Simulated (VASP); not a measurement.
Method: vdW-DF2, VASP's PBE PAW potentials (set 64) (plane waves; VASP).

A VASP calculation is set up with these files.

### POSCAR
```
WS2
1
    1.6575572527    -2.8709733533     0.0000000000
    1.6575572527     2.8709733533     0.0000000000
    0.0000000000     0.0000000000    13.0507644430
W S
2 4
Direct
  0.3333330000   0.6666670000   0.2500000000
  0.6666670000   0.3333330000   0.7500000000
  0.3333330000   0.6666670000   0.8730049382
  0.6666670000   0.3333330000   0.3730049382
  0.6666670000   0.3333330000   0.1269950618
  0.3333330000   0.6666670000   0.6269950618
```

INCAR:
```
! general
SYSTEM   = WS2
PREC     = Accurate
ENCUT    = 520
LREAL    = F
LASPH    = T

! electronic loop
EDIFF    = 1E-7
NELM     = 100
ALGO     = Normal
LMAXMIX  = 6

! smearing
ISMEAR   = 0
SIGMA    = 0.05

! functional
GGA      = ML
LUSE_VDW = T
AGGAC    = 0.0
ZAB_VDW  = -1.8867

! ions
IBRION   = 2
NSW      = 30
ISIF     = 4
EDIFFG   = -0.01

! output
LWAVE    = F
LCHARG   = F
```

**KPOINTS**
```
K-points
0
G
8 8 2
```

POTCAR, in this order: W_sv S (PBE.64 set). Program: vasp_std.

The resulting files:

**OSZICAR**
```
       N       E                     dE             d eps       ncg     rms          rms(c)
DAV:   1     0.524780395982E+03    0.52478E+03   -0.28649E+04  1400   0.163E+03
DAV:   2    -0.383762468327E-01   -0.52482E+03   -0.51383E+03  1487   0.426E+02
DAV:   3    -0.340264042056E+02   -0.33988E+02   -0.32933E+02  1593   0.985E+01
DAV:   4    -0.350643793892E+02   -0.10380E+01   -0.10358E+01  1528   0.170E+01
DAV:   5    -0.350951458547E+02   -0.30766E-01   -0.30754E-01  1574   0.309E+00    0.283E+01
DAV:   6    -0.314064055555E+02    0.36887E+01   -0.32409E+01  1468   0.280E+01    0.146E+01
DAV:   7    -0.309457684300E+02    0.46064E+00   -0.64164E+00  1520   0.121E+01    0.629E+00
DAV:   8    -0.308695743838E+02    0.76194E-01   -0.55522E-01  1645   0.429E+00    0.215E+00
DAV:   9    -0.308764207130E+02   -0.68463E-02   -0.83792E-02  1603   0.144E+00    0.941E-01
DAV:  10    -0.308764247074E+02   -0.39943E-05   -0.43972E-02  1611   0.116E+00    0.350E-01
DAV:  11    -0.308752995175E+02    0.11252E-02   -0.97621E-03  1620   0.536E-01    0.830E-02
DAV:  12    -0.308752519920E+02    0.47525E-04   -0.45209E-04  1613   0.115E-01    0.315E-02
DAV:  13    -0.308752813912E+02   -0.29399E-04   -0.10880E-04  1658   0.627E-02    0.164E-02
DAV:  14    -0.308752800718E+02    0.13195E-05   -0.11193E-05  1673   0.174E-02    0.762E-03
DAV:  15    -0.308752799716E+02    0.10021E-06   -0.17351E-06  1512   0.807E-03    0.896E-04
DAV:  16    -0.308752800001E+02   -0.28483E-07   -0.25828E-07  1289   0.268E-03
   1 F= -.30875280E+02 E0= -.30875280E+02  d E =-.308753E+02
       N       E                     dE             d eps       ncg     rms          rms(c)
DAV:   1    -0.308867096390E+02   -0.11430E-01   -0.17955E+00  1268   0.550E+00    0.125E+00
DAV:   2    -0.308945759405E+02   -0.78663E-02   -0.98801E-02  1549   0.136E+00    0.407E-01
DAV:   3    -0.308939356116E+02    0.64033E-03   -0.27819E-03  1482   0.309E-01    0.323E-01
DAV:   4    -0.308937882565E+02    0.14736E-03   -0.13997E-03  1639   0.187E-01    0.846E-02
DAV:   5    -0.308937462801E+02    0.41976E-04   -0.51421E-04  1606   0.117E-01    0.391E-02
DAV:   6    -0.308937353410E+02    0.10939E-04   -0.62795E-05  1511   0.393E-02    0.423E-02
DAV:   7    -0.308937359210E+02   -0.58007E-06   -0.46894E-06  1412   0.101E-02    0.240E-02
DAV:   8    -0.308937359973E+02   -0.76280E-07   -0.11097E-06  1358   0.627E-03    0.497E-03
DAV:   9    -0.308937357502E+02    0.24715E-06   -0.52026E-07  1338   0.351E-03    0.184E-03
DAV:  10    -0.308937357564E+02   -0.62719E-08   -0.58153E-08   928   0.149E-03
   2 F= -.30893736E+02 E0= -.30893736E+02  d E =-.184558E-01
       N       E                     dE             d eps       ncg     rms          rms(c)
DAV:   1    -0.308938308441E+02   -0.95094E-04   -0.19648E-02  1310   0.578E-01    0.121E-01
DAV:   2    -0.308939188802E+02   -0.88036E-04   -0.10846E-03  1549   0.143E-01    0.420E-02
DAV:   3    -0.308939129067E+02    0.59735E-05   -0.34803E-05  1519   0.343E-02    0.329E-02
DAV:   4    -0.308939121301E+02    0.77656E-06   -0.14898E-05  1640   0.196E-02    0.105E-02
DAV:   5    -0.308939123061E+02   -0.17595E-06   -0.53379E-06  1614   0.120E-02    0.381E-03
DAV:   6    -0.308939121511E+02    0.15494E-06   -0.72429E-07  1320   0.419E-03    0.422E-03
DAV:   7    -0.308939121822E+02   -0.31097E-07   -0.43704E-08   858   0.119E-03
   3 F= -.30893912E+02 E0= -.30893912E+02  d E =-.186322E-01
       N       E                     dE             d eps       ncg     rms          rms(c)
DAV:   1    -0.309340412456E+02   -0.40129E-01   -0.18695E+00  1240   0.865E+00    0.155E+00
DAV:   2    -0.309104137916E+02    0.23627E-01   -0.16170E-01  1344   0.232E+00    0.747E-01
DAV:   3    -0.309058197665E+02    0.45940E-02   -0.95768E-03  1489   0.599E-01    0.346E-01
DAV:   4    -0.309034132239E+02    0.24065E-02   -0.11054E-02  1471   0.492E-01    0.192E-01
DAV:   5    -0.309033438537E+02    0.69370E-04   -0.62840E-04  1543   0.147E-01    0.102E-01
DAV:   6    -0.309032837007E+02    0.60153E-04   -0.20916E-04  1584   0.712E-02    0.585E-02
DAV:   7    -0.309032747420E+02    0.89587E-05   -0.50305E-05  1482   0.381E-02    0.352E-02
DAV:   8    -0.309032744066E+02    0.33544E-06   -0.79157E-06  1679   0.148E-02    0.308E-02
DAV:   9    -0.309032742460E+02    0.16064E-06   -0.23522E-06  1472   0.827E-03    0.108E-02
DAV:  10    -0.309032741576E+02    0.88327E-07   -0.62256E-07  1424   0.432E-03
   4 F= -.30903274E+02 E0= -.30903274E+02  d E =-.936198E-02
       N       E                     dE             d eps       ncg     rms          rms(c)
DAV:   1    -0.309359802975E+02   -0.32706E-01   -0.17882E+00  1240   0.846E+00    0.152E+00
DAV:   2    -0.309132552848E+02    0.22725E-01   -0.15575E-01  1344   0.228E+00    0.734E-01
DAV:   3    -0.309088479790E+02    0.44073E-02   -0.91933E-03  1475   0.589E-01    0.340E-01
DAV:   4    -0.309065142129E+02    0.23338E-02   -0.10755E-02  1484   0.486E-01    0.190E-01
DAV:   5    -0.309064450040E+02    0.69209E-04   -0.59000E-04  1567   0.143E-01    0.103E-01
DAV:   6    -0.309063834073E+02    0.61597E-04   -0.20589E-04  1562   0.709E-02    0.593E-02
DAV:   7    -0.309063736093E+02    0.97980E-05   -0.49523E-05  1467   0.376E-02    0.361E-02
DAV:   8    -0.309063732324E+02    0.37686E-06   -0.77096E-06  1689   0.146E-02    0.311E-02
DAV:   9    -0.309063730510E+02    0.18144E-06   -0.24215E-06  1480   0.833E-03    0.109E-02
DAV:  10    -0.309063729595E+02    0.91448E-07   -0.63324E-07  1393   0.436E-03
   5 F= -.30906373E+02 E0= -.30906373E+02  d E =-.124608E-01
```

File OUTCAR:
```
------------------------ aborting loop because EDIFF is reached ----------------------------------------
  FORCE on cell =-STRESS in cart. coord.  units (eV):
  Direction    XX          YY          ZZ          XY          YZ          ZX
  --------------------------------------------------------------------------------------
  Total       -0.6542657     -0.6542657     -0.6143245      0.0000000      0.0000000      0.0000000
  in kB       -8.4391961     -8.4391960     -7.9240060      0.0000000      0.0000000      0.0000000
  external PRESSURE =      -8.2674660 kB  Pullay stress =       0.0000000 kB
  volume of cell :      124.21
      direct lattice vectors                 reciprocal lattice vectors
     1.645901480 -2.850784967 -0.000000000     0.303784890 -0.175390289  0.000000000
     1.645901480  2.850784967 -0.000000000     0.303784890  0.175390289  0.000000000
    -0.000000000  0.000000000 13.236261994     0.000000000  0.000000000  0.075550031
 POSITION                                       TOTAL-FORCE (eV/Angst)
 -----------------------------------------------------------------------------------
      1.64590      0.95026      3.30907         0.000000      0.000000      0.000000
      1.64590     -0.95026      9.92720        -0.000000     -0.000000      0.000000
      1.64590      0.95026     11.51575        -0.000000      0.000000      0.006582
      1.64590     -0.95026      4.89762         0.000000     -0.000000      0.006582
      1.64590     -0.95026      1.72051         0.000000     -0.000000     -0.006582
      1.64590      0.95026      8.33864        -0.000000      0.000000     -0.006582
 -----------------------------------------------------------------------------------
    total drift:                                0.000198      0.001242     -0.000035
  FREE ENERGIE OF THE ION-ELECTRON SYSTEM (eV)
  ---------------------------------------------------
  free  energy   TOTEN  =       -30.9063729595 eV

  energy  without entropy=      -30.9063729595  energy(sigma->0) =      -30.90637296

 reached required accuracy - stopping structural energy minimisation
```
(Selected blocks of OUTCAR.)

CONTCAR:
```
WS2
   1.00000000000000
     1.6459014804164889   -2.8507849671922534   -0.0000000000000000
     1.6459014804164889    2.8507849671922534   -0.0000000000000000
    -0.0000000000000000    0.0000000000000000   13.2362619943848525
  W               S
     2     4
Direct
     0.3333330000000032    0.6666669999999968    0.2500000000000000
     0.6666669999999968    0.3333330000000032    0.7500000000000000
     0.3333330000000032    0.6666669999999968    0.8700154242920598
     0.6666669999999968    0.3333330000000032    0.3700154242920598
     0.6666669999999968    0.3333330000000032    0.1299845757079402
     0.3333330000000032    0.6666669999999968    0.6299845757079402
```

OUTCAR:
```
 val. band max:        5.5798529563   @ k =   0.0000   0.0000   0.0000

 cond. band min:       6.8010509343   @ k =   0.3750   0.2500   0.0000


 Fermi energy:         5.9359601915

 k-point     1 :       0.0000    0.0000    0.0000
  band No.  band energies     occupation
      1     -69.1281      2.00000
      2     -69.1281      2.00000
      3     -33.3090      2.00000
      4     -33.3090      2.00000
      5     -33.2525      2.00000
      6     -33.2525      2.00000
      7     -33.2525      2.00000
      8     -33.2525      2.00000
      9      -9.1900      2.00000
     10      -9.0853      2.00000
     11      -7.8484      2.00000
     12      -7.6589      2.00000
     13      -1.0313      2.00000
     14      -0.4153      2.00000
     15       2.3351      2.00000
     16       2.3351      2.00000
     17       2.3424      2.00000
     18       2.3424      2.00000
     19       2.4600      2.00000
     20       3.3936      2.00000
     21       3.3937      2.00000
     22       3.4171      2.00000
     23       3.4171      2.00000
     24       3.9607      2.00000
     25       4.8568      2.00000
     26       5.5799      2.00000
     27       7.6811      0.00000
     28       7.6832      0.00000
     29       7.6883      0.00000
     30       7.6910      0.00000
     31       7.6924      0.00000

 k-point     2 :       0.1250    0.0000    0.0000
  band No.  band energies     occupation
      1     -69.1267      2.00000
      2     -69.1267      2.00000
      3     -33.3034      2.00000
      4     -33.3034      2.00000
      5     -33.2853      2.00000
      6     -33.2853      2.00000
      7     -33.2603      2.00000
      8     -33.2603      2.00000
      9      -8.9804      2.00000
     10      -8.8771      2.00000
     11      -7.7639      2.00000
     12      -7.5876      2.00000
     13      -0.7621      2.00000
     14      -0.1506      2.00000
     15       1.7893      2.00000
     16       1.8053      2.00000
     17       2.0624      2.00000
...
```

Unless said otherwise, spin-orbit coupling is left out, though it shifts the bands of the heavy elements here.

The compound is WS2 in the 2H layered structure. This cell is one point of a volume scan, at 1.03 of the reference volume. Symmetry was kept, so distortions that lower it aren't found. The band edges are the extremes on the 8×8×2 mesh, which misses the K point, so the true conduction band minimum can lie lower and elsewhere, and the gap can be smaller.
